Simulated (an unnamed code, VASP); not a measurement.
# Cross-check of SnO between VASP and the unnamed code

Wanted: the spread between two codes on one cell, functional and k mesh. The cell is taken from a series of runs on this material, whose earlier steps may have relaxed, scaled, displaced or heated it; both programs get it as it stands.

Method: plane waves, with VASP 6.6.1 beside it; PBE, r2SCAN and PBE, spin-orbit coupling, in the unnamed code.

**1. The starting structure**

The cell holds 4 atoms: 2 Sn and 2 O. Its edges and angles: a = 4.051 Å, b = 3.649 Å, c = 27.900 Å, α = 90.0°, β = 90.0°, γ = 90.0°. Vacuum lies along c.

**2. The unnamed code: single point, PBE**

The unnamed code runs on its PAW soft_1 files.

A single point takes one fixed geometry, so differences don't come from the geometry; what else differs is listed under the comparison.

Contents of input.yaml:

```yaml
crystal:
  lattice:
    - [4.0514457101, 0.0, 0.0]
    - [0.0, 3.6485742088, 0.0]
    - [0.0, 0.0, 27.9]
  atoms:
    - { symbol: Sn, position: [0.2999864356, 0.0, 0.5419295849] }
    - { symbol: O, position: [0.3000135644, 0.5, 0.4962318703] }
    - { symbol: Sn, position: [0.7999864356, 0.5, 0.4580704151] }
    - { symbol: O, position: [-0.1999864356, 0.0, 0.5037681297] }
  periodic: [true, true, false]
kpoints:
  mp_grid: { grid: [6, 6, 1] }
  band_path:
    path: [[0, 0, 0], [0.5, 0, 0], [0.5, 0.5, 0], [0, 0.5, 0], [0, 0, 0]]
    npoints: 10
hamiltonian:
  xc: pbe
  pseudopotentials: { kind: paw, paw: { folder: soft_1 } }
scf:
  occupations: { method: fermi_dirac, width: 0.02 }
  n_extra_bands: 5
output:
  eigenvalues: true
  write_density: true
  write_potential: true
  elf: true
  volumetric_format: npy
```

Launch:

```console
dft run input.yaml --threads 4 --pin off --max-ram 17510MiB --backend cpu --events-out ev --progress --plain --runs-dir out
```

Numbers of over 12 decimals in the logs are rounded to 6 here.

What it wrote:

```text
scf.n_extra_bands = 5 over 20 filled bands (N_el = 40.0): the run solves 25 bands
Engine: dft, x86_64-unknown-linux-gnu
Pseudopotentials: kind: paw
Pseudopotential: Sn, paw, valence charge 14, recommended cutoff 420 eV (normal), soft_1/Sn.paw
Pseudopotential: O, paw, valence charge 6, recommended cutoff 420 eV (normal), soft_1/O.paw
Functional definition: PBE
  parameter kappa = 0.804
  parameter beta = 0.066725
  exchange = pbe_x(kappa = kappa, mu = beta*pi^2/3)
  correlation = pbe_c(beta = beta)
Crystal: 4 atoms, lattice volume = 412.418 Å³
Basis set: ecut = 420 eV, 7997 PW (Γ)
Bands: 25, of which v1, the nominal top of the filled ones, is band 20 counted from 1 (19 counted from 0)
Symmetry: 4 space group operations
Space group: Pmn21 (ITA 31), of the structure as read, at distance tolerance 7.4e-5 Å
k-points: 16 of 36 (time reversal used)
Non-local potential: Sn, projectors of the file, l = 0: 2, l = 1: 2, l = 2: 2, l = 3: 1
Non-local potential: O, projectors of the file, l = 0: 2, l = 1: 2, l = 2: 1
PAW form: soft (Blöchl's): semilocal exchange-correlation on the pseudo side does not see the compensation charge
PAW one-centre angular grid: Sn, 590 points (default); XC on 64 Gauss nodes
PAW one-centre angular grid: O, 110 points (default); XC on 64 Gauss nodes
Initial density: superposition of atomic densities (neutral atoms: chi_scale 0, normalization atom)
Initial wavefunctions: pseudopotential atomic-orbital guess
Functional: x = pbe(κ = 0.804, μ = 0.219515), c = pbe(β = 0.066725)
SCF iter   1: F=—  HF=-13187.500881 eV  |F-HF|=—  |Δ(HF+E_count)|=         —  Δρ=5.82e-2  dr2=1.67e1  ethr=3.10e-3  ⟨swp⟩=11.5  Hψ=2574  notcnv=0
preconditioner: auto → Resta (q_TF=auto, 1.849 Å⁻¹)  ε∞=1.4  [insulator: Δε(μ)=3.683 eV  Ē_g=18.499 eV  σ=0.020 eV  W_gap=1.00  n_scr=44 (ndim 8)  ℏωp=11.6 eV  f_vac=0.755  D(μ)=0.00/eV (n_scr^D=0)  ε∞_Penn≈1.4  vacuum switching on, ρ_ref=2.5e-2 e/Å³]
SCF iter   2: F=—  HF=-13185.746298 eV  |F-HF|=—  |Δ(HF+E_count)|=    1.75e0  Δρ=5.66e-2  dr2=1.23e1  ethr=3.10e-3  ⟨swp⟩=6.4  Hψ=1367  notcnv=0  defer=16
SCF iter   3: F=—  HF=-13183.504340 eV  |F-HF|=—  |Δ(HF+E_count)|=    2.24e0  Δρ=9.19e-3  dr2=3.98e-1  ethr=3.10e-3  ⟨swp⟩=5.3  Hψ=1195  notcnv=0  defer=16
SCF iter   4: F=—  HF=-13183.462263 eV  |F-HF|=—  |Δ(HF+E_count)|=   4.21e-2  Δρ=4.29e-3  dr2=1.22e-1  ethr=9.95e-4  ⟨swp⟩=3.3  Hψ=767  notcnv=0  defer=16
SCF iter   5: F=—  HF=-13183.443116 eV  |F-HF|=—  |Δ(HF+E_count)|=   1.91e-2  Δρ=1.65e-3  dr2=2.13e-2  ethr=3.05e-4  ⟨swp⟩=3.1  Hψ=600  notcnv=0  defer=16
SCF iter   6: F=—  HF=-13183.439233 eV  |F-HF|=—  |Δ(HF+E_count)|=   3.88e-3  Δρ=3.31e-4  dr2=6.78e-4  ethr=5.33e-5  ⟨swp⟩=3.9  Hψ=824  notcnv=0  defer=16
SCF iter   7: F=—  HF=-13183.439283 eV  |F-HF|=—  |Δ(HF+E_count)|=   4.99e-5  Δρ=2.84e-4  dr2=6.75e-4  ethr=1.70e-6  ⟨swp⟩=2.8  Hψ=779  notcnv=0  defer=16
SCF iter   8: F=—  HF=-13183.439138 eV  |F-HF|=—  |Δ(HF+E_count)|=   1.46e-4  Δρ=5.90e-5  dr2=2.35e-5  ethr=1.69e-6  ⟨swp⟩=2.2  Hψ=491  notcnv=0  defer=16
SCF iter   9: F=—  HF=-13183.439158 eV  |F-HF|=—  |Δ(HF+E_count)|=   2.03e-5  Δρ=1.01e-5  dr2=4.17e-7  ethr=5.87e-8  ⟨swp⟩=3.4  Hψ=861  notcnv=0  defer=16
SCF iter  10: F=-13183.439158 eV  HF=-13183.439158 eV  |F-HF|=3.62e-8  |Δ(HF+E_count)|=   1.26e-7  Δρ=2.74e-6  dr2=4.09e-8  ethr=2.50e-10  ⟨swp⟩=15.6  Hψ=2279  notcnv=0
SCF 1 converged in 10 iterations: F = -13183.439158 eV  dr2 = 4.09e-8
  greatest PAW one-centre occupation: 0.993 electrons in one spin orbital (limit 2), on the Sn atom at site 0 (counted from 0), in its partial waves of l = 2
NSCF: frozen V_eff on 41 k-points
WARN: The output density's exchange-correlation potential varies sharply where the density is thin. Do not read a vacuum level from v_tot or v_xc, or from such a field of the output density. On a cell that repeats whose density bears no net charge and no dipole along the vacuum's axis use v_es (v_loc + v_h of the components); under efield.dipole_correction with no amplitude use v_es + v_field, which holds any externa [...]
SCF converged after 10 iterations
Free energy (F): -13183.439158 eV
Harris-Foulkes:  -13183.439158 eV  (|F-HF|=3.62e-8)
Internal energy: -13183.439158 eV  (E = F + TS)
E sigma→0 (E₀):  -13183.439158 eV
Fermi energy:    -3.826743 eV
--- Per-component energies (eV) ---
  E_band       = -740.195328
  E_kinetic    = 670.059654
  E_local      = -59022.870027  (includes V_loc(G=0)·N_el)
  E_nonlocal   = 394.887777
  E_hartree    = 29145.209462
  E_xc         = -393.821110
  E_vxc        = -341.376203  (∫ρ·V_xc dr)
  E_paw        = -9062.873205  (= ΣΔE_a)
  E_vpaw       = -731.308270  (= ΣTr[D̂ρ^β])
  E_aug_tail   = 0.002077  (compensation charges beyond the density's cutoff)
  E_ewald      = 25085.966214
  E_smearing   = -0.000000  (= −TS)
  E_closure    = -0.000000  (closes the sum)
  Σ components = -13183.439158   (vs F -13183.439158, Δ=0.00e0)
--- Band table (eV; the first three rows and the last of 16) ---
  k-point 0: bands = [... 16 lower, -7.4583, -7.0929, -7.0309, -5.4202, -2.2671, -2.1768, -0.3106, -0.1448, ... 1 higher]
  k-point 1: bands = [... 16 lower, -7.7265, -7.2854, -7.0847, -5.3483, -1.6531 (-1.6531°), -1.5712 (-1.5712°), -0.3965 (-0.3965°), -0.0158, ... 1 higher]
  k-point 2: bands = [... 16 lower, -8.3769, -7.9469, -6.6110, -5.2986, -1.8626, -1.4623, -0.3359 (-0.3359°), -0.0280, ... 1 higher]
  k-point 15: bands = [... 16 lower, -6.5520, -6.5520, -5.9477, -5.9477, -2.3569, -2.3569, -0.0735, -0.0735, ... 1 higher]
  ° read free of the cell's end (the report's vacuum.weakly_bound_levels)
```

Run time: 8 s. Hardware: 4 threads of Intel Xeon Platinum 8488C (Sapphire Rapids), shared host; peak memory 0.75 GiB.

Reading the cycles: dr2 is the Hartree energy of the density residual (eV), the measure of convergence; HF is the Harris–Foulkes estimate of the energy, which meets the free energy F at convergence.

**3. VASP: single point, PBE**

The same cell, functional, mesh and smearing now go to VASP, with its own data sets.

Lines of VASP's logs that name or quote its potential files are left out.

Contents of INCAR:

```
SYSTEM = SnO
PREC = Accurate
ENCUT = 520
EDIFF = 1E-06
NELM = 120
ISMEAR = -1
SIGMA = 0.02
LREAL = .FALSE.
ALGO = Normal
GGA = PE
NBANDS = 26
LORBIT = 11
LWAVE = .FALSE.
LCHARG = .FALSE.
ISIF = 2
LDIPOL = .TRUE.
IDIPOL = 3
DIPOL = 0.5 0.5 0.5
LVHAR = .TRUE.
LASPH = .TRUE.
GGA_COMPAT = .FALSE.
EFERMI = MIDGAP
NELMDL = -8
KPAR = 2
```

Contents of POSCAR:

```
SnO
1.0
    4.0514457101      0.0000000000      0.0000000000
    0.0000000000      3.6485742088      0.0000000000
    0.0000000000      0.0000000000     27.9000000000
Sn O
2 2
Direct
    0.2999864356      0.0000000000      0.5419295849
    0.7999864356      0.5000000000      0.4580704151
    0.2999864356      0.5000000000      0.4962318703
    0.7999864356      0.0000000000      0.5037681297
```

Contents of KPOINTS:

```
Automatic mesh
0
Gamma
6 6 1
0 0 0
```

PAW data sets: Sn_d and O (PBE family, release 64).

Launch:

```console
mpirun -np 2 vasp_std
```

What it wrote:

```text
[banner, memory and clock lines left out]
running    2 mpi-ranks, on    1 nodes
 distrk:  each k-point on    1 cores,    2 groups
 distr:  one band on    1 cores,    1 groups

 POSCAR found type information on POSCAR SnO
 POSCAR found :  2 types and       4 ions
 LDA part: xc-table for (Slater+PW92), standard interpolation
 POSCAR, INCAR and KPOINTS ok, starting setup
 FFT: planning ... GRIDC
 FFT: planning ... GRID_SOFT
 FFT: planning ... GRID
 WAVECAR not read
 entering main loop
       N       E                     dE             d eps       ncg     rms          rms(c)
DAV:   1     0.343769719061E+03    0.34377E+03   -0.18124E+04   992   0.127E+03
DAV:   2     0.399487172727E+02   -0.30382E+03   -0.29723E+03  1038   0.299E+02
DAV:   3    -0.241636336421E+02   -0.64112E+02   -0.63753E+02  1206   0.150E+02
DAV:   4    -0.266656074706E+02   -0.25020E+01   -0.24933E+01   986   0.328E+01
DAV:   5    -0.267165555484E+02   -0.50948E-01   -0.50852E-01  1106   0.500E+00
DAV:   6    -0.267182753241E+02   -0.17198E-02   -0.17190E-02  1070   0.920E-01
DAV:   7    -0.267183793048E+02   -0.10398E-03   -0.10395E-03  1266   0.198E-01
DAV:   8    -0.267183836620E+02   -0.43573E-05   -0.43566E-05  1066   0.301E-02    0.120E+01
DAV:   9    -0.225779638845E+02    0.41404E+01   -0.21706E+01  1344   0.497E+01    0.499E+00
DAV:  10    -0.226381310219E+02   -0.60167E-01   -0.26744E+00   868   0.891E+00    0.294E+00
DAV:  11    -0.226024454004E+02    0.35686E-01   -0.57043E-01  1280   0.554E+00    0.103E+00
DAV:  12    -0.225812402521E+02    0.21205E-01   -0.14170E-01  1320   0.336E+00    0.343E-01
DAV:  13    -0.225863541964E+02   -0.51139E-02   -0.27347E-02  1166   0.140E+00    0.357E-01
DAV:  14    -0.225833552583E+02    0.29989E-02   -0.14297E-02  1252   0.108E+00    0.446E-02
[...]
DAV:  20    -0.225841823339E+02   -0.62219E-04   -0.61903E-06   948   0.268E-02    0.359E-03
DAV:  21    -0.225842212037E+02   -0.38870E-04   -0.36487E-06   840   0.171E-02    0.213E-03
DAV:  22    -0.225842316971E+02   -0.10493E-04   -0.51203E-07   814   0.418E-03    0.220E-03
DAV:  23    -0.225842448299E+02   -0.13133E-04   -0.86717E-07   724   0.722E-03    0.294E-04
DAV:  24    -0.225842481534E+02   -0.33235E-05   -0.13559E-07   766   0.208E-03    0.426E-04
DAV:  25    -0.225842504508E+02   -0.22974E-05   -0.44517E-08   716   0.150E-03    0.151E-04
DAV:  26    -0.225842519713E+02   -0.15205E-05   -0.41907E-08   736   0.748E-04    0.179E-04
DAV:  27    -0.225842522283E+02   -0.25702E-06   -0.56498E-09   774   0.714E-04
   1 F= -.22584252E+02 E0= -.22584252E+02  d E =0.000000E+00
```

Parts of OUTCAR (step 3):

```text
ion  position               nearest neighbor table
   1  0.300  0.000  0.542-   3 2.23   3 2.23   4 2.29   4 2.29   2 3.59   2 3.59   2 3.59   2 3.59

  LATTYP: Found a simple orthorhombic cell.
 ALAT       =     3.6485742088
 B/A-ratio  =     1.1104188865
 C/A-ratio  =     7.6468226774

 Subroutine GETGRP returns: Found  8 space group operations
 (whereof  2 operations were pure point group operations)

The static configuration has the point symmetry C_1h.
 The point group associated with its full space group is D_2h.

 Found     16 irreducible k-points:

   k-points           NKPTS =     16   k-points in BZ     NKDIM =     16   number of bands    NBANDS=     26

   dimension x,y,z NGX =    30 NGY =   28 NGZ =  210
   dimension x,y,z NGXF=    60 NGYF=   56 NGZF=  420

   ENCUT  =  520.0 eV  38.22 Ry    6.18 a.u.   7.53  6.78 51.88*2*pi/ulx,y,z

   NELECT =      40.0000    total number of electrons

 k-points in reciprocal lattice and weights: Automatic mesh
   0.00000000  0.00000000  0.00000000       0.028
   0.16666667  0.00000000  0.00000000       0.056
   0.33333333  0.00000000  0.00000000       0.056
   0.50000000  0.00000000  0.00000000       0.028
   0.00000000  0.16666667  0.00000000       0.056
   0.16666667  0.16666667  0.00000000       0.111
   0.33333333  0.16666667  0.00000000       0.111
   0.50000000  0.16666667  0.00000000       0.056
   0.00000000  0.33333333  0.00000000       0.056
[...]
0.33333333  0.50000000  0.00000000       0.056
   0.50000000  0.50000000  0.00000000       0.028

 dipolmoment           0.000000      0.000000     -0.000000 electrons x Angstroem

 average (electrostatic) potential at core
       1-109.2236       2-109.2236       3 -78.0010       4 -78.0010

 E-fermi :  -1.8932

 k-point     1 :       0.0000    0.0000    0.0000
  band No.  band energies     occupation
    ...
     16      -7.2244      2.00000
     17      -5.5420      2.00000
     18      -5.1829      2.00000
     19      -5.1174      2.00000
     20      -3.4831      2.00000
     21      -0.3639      0.00000
     22      -0.2999      0.00000
     23       1.6107      0.00000
     24       1.7766      0.00000
     25       1.8251      0.00000
    ...

 k-point     2 :       0.1667    0.0000    0.0000
  band No.  band energies     occupation
    ...
     16      -7.5258      2.00000
     17      -5.7373      2.00000
     18      -5.3760      2.00000
     19      -4.9295      2.00000
     20      -3.5034      2.00000
     21       0.0811      0.00000
     22       0.1057      0.00000
     23       0.9222      0.00000
     24       2.0162      0.00000
     25       2.1326      0.00000
    ...

 k-point     3 :       0.3333    0.0000    0.0000
  band No.  band energies     occupation
    ...
     16      -7.1152      2.00000
     17      -6.0807      2.00000
     18      -5.8804      2.00000
     19      -4.6637      2.00000
     20      -3.6606      2.00000
     21       0.0377      0.00000
     22       0.3607      0.00000
     23       1.2800      0.00000
     24       1.6986      0.00000
     25       2.8122      0.00000
    ...

  Total        0.0908984      0.1566402      0.1531453      0.0000000      0.0000000     -0.0000000
  in kB        0.3531257      0.6085221      0.5949449      0.0000000      0.0000000     -0.0000000
  external PRESSURE =       0.5188642 kB  Pullay stress =       0.0000000 kB

  energy-cutoff  :      520.00
  volume of cell :      412.42
      direct lattice vectors                 reciprocal lattice vectors
     4.051445710  0.000000000  0.000000000     0.246825472  0.000000000  0.000000000
     0.000000000  3.648574209  0.000000000     0.000000000  0.274079666  0.000000000
     0.000000000  0.000000000 27.900000000     0.000000000  0.000000000  0.035842294

 POSITION                                       TOTAL-FORCE (eV/Angst)
 -----------------------------------------------------------------------------------
      1.21538      0.00000     15.11984         0.000000     -0.000000      0.092828
      3.24110      1.82429     12.78016         0.000000      0.000000     -0.092828
      1.21538      1.82429     13.84487         0.000000     -0.000000     -0.013859
      3.24110      0.00000     14.05513         0.000000     -0.000000      0.013859
 -----------------------------------------------------------------------------------
    total drift:                               -0.000000     -0.000000     -0.000000

  FREE ENERGIE OF THE ION-ELECTRON SYSTEM (eV)
  ---------------------------------------------------
  free  energy   TOTEN  =       -22.5842522283 eV

  energy  without entropy=      -22.5842522283  energy(sigma->0) =      -22.58425223

 vacuum level on the upper side and lower side of the slab         1.932         1.932

 total charge
# of ion       s       p       d       tot
------------------------------------------
    1        1.285   0.753  10.051  12.090
    2        1.285   0.753  10.051  12.090
    3        1.576   3.422   0.000   4.998
    4        1.576   3.422   0.000   4.998
--------------------------------------------------
tot          5.721   8.351  20.103  34.175

[... 3 further parts left out ...]
```

**4. Differences**

Known differences besides the potentials themselves: the unnamed code cuts the interaction across the vacuum, VASP repeats the sheet with a dipole correction (LDIPOL); the cutoff is 420 eV in the unnamed code and 520 eV in VASP. Total energies have different zeros and are not compared.

The two programs side by side:

| quantity | unnamed code | VASP | difference |
| --- | --- | --- | --- |
| gap on the k mesh (eV) | 2.942 | 2.928 | +0.014 |

A gap on the mesh is an upper bound, since the band edges may lie between its points. Where the cell holds vacuum, a pressure given here is an average over it and none of the material.

**5. VASP: single point, r2SCAN**

A single point takes one fixed geometry, so differences don't come from the geometry; what else differs is listed under the comparison.

Contents of INCAR:

```
SYSTEM = SnO
PREC = Accurate
ENCUT = 580
EDIFF = 1E-06
NELM = 300
ISMEAR = 0
SIGMA = 0.01
LREAL = .FALSE.
ALGO = Normal
METAGGA = R2SCAN
LASPH = .TRUE.
NBANDS = 26
LORBIT = 11
LWAVE = .FALSE.
LCHARG = .FALSE.
ISIF = 2
LDIPOL = .TRUE.
IDIPOL = 3
DIPOL = 0.5 0.5 0.5
LVHAR = .TRUE.
GGA_COMPAT = .FALSE.
EFERMI = MIDGAP
NELMDL = -8
LMIXTAU = .TRUE.
KPAR = 2
AMIX = 0.1
BMIX = 1E-04
```

POSCAR is that of step 3.

KPOINTS is that of step 3.

Launch:

```console
mpirun -np 2 vasp_std
```

What it wrote:

```text
[banner, memory and clock lines left out]
running    2 mpi-ranks, on    1 nodes
[...]
|                                                                             |
|               ----> ADVICE to this user running VASP <----                  |
|                                                                             |
|     You enforced a specific xc type in the INCAR file but a different       |
|     [... a line on the potential file left out ...]
|     I HOPE YOU KNOW WHAT YOU ARE DOING!                                     |
|                                                                             |

 LDA part: xc-table for (None), standard interpolation
 POSCAR, INCAR and KPOINTS ok, starting setup
[...]
entering main loop
       N       E                     dE             d eps       ncg     rms          rms(c)
DAV:   1     0.302371648127E+03    0.30237E+03   -0.19126E+04  1000   0.138E+03
DAV:   2    -0.132246872389E+02   -0.31560E+03   -0.30919E+03  1012   0.313E+02
DAV:   3    -0.769874951106E+02   -0.63763E+02   -0.63370E+02  1188   0.153E+02
DAV:   4    -0.792963753876E+02   -0.23089E+01   -0.23021E+01   958   0.334E+01
[...]
DAV:  23    -0.666746445832E+02   -0.28994E-04   -0.92532E-05   948   0.811E-02    0.205E-02
DAV:  24    -0.666746478573E+02   -0.32741E-05   -0.13722E-05   912   0.304E-02    0.118E-02
DAV:  25    -0.666746487367E+02   -0.87941E-06   -0.63409E-06   716   0.220E-02
   1 F= -.66674649E+02 E0= -.66674649E+02  d E =0.000000E+00
```

From OUTCAR (step 5):

```text
  Total       -1.9397617     -1.8532714     -1.0367096     -0.0000000      0.0000000     -0.0000000
  in kB       -7.5356645     -7.1996633     -4.0274512     -0.0000000      0.0000000     -0.0000000
  external PRESSURE =      -6.2542597 kB  Pullay stress =       0.0000000 kB

 POSITION                                       TOTAL-FORCE (eV/Angst)
 -----------------------------------------------------------------------------------
      1.21538      0.00000     15.11984         0.000000     -0.000000     -0.370474
      3.24110      1.82429     12.78016         0.000000     -0.000000      0.370474
      1.21538      1.82429     13.84487        -0.000000      0.000000      0.097816
      3.24110      0.00000     14.05513        -0.000000      0.000000     -0.097816
 -----------------------------------------------------------------------------------
    total drift:                                0.000109      0.000000      0.000006

  FREE ENERGIE OF THE ION-ELECTRON SYSTEM (eV)
  ---------------------------------------------------
  free  energy   TOTEN  =       -66.6746487367 eV

  energy  without entropy=      -66.6746487367  energy(sigma->0) =      -66.67464874

[... 1 part as in an earlier step ...]

[... 2 further parts left out ...]
[key lines of the parts left out:]
E-fermi :  -2.0024
```

(Continued in part 2 of 2.)

[Lines on the potential files, build, host, timing and source positions are cut from VASP's logs without a mark.]

[Logs are printed without paths, hosts, clocks, repeated set-up lines and the standing remarks that a program may print on its own settings, such as how far it seeks lower states.]

[Hosts, paths, dates, database ids (printed as entryN), source tags and the programs' standing remarks are cut or masked in the printed files.]

[VASP runs that did not converge can be left out without a line of their own.]
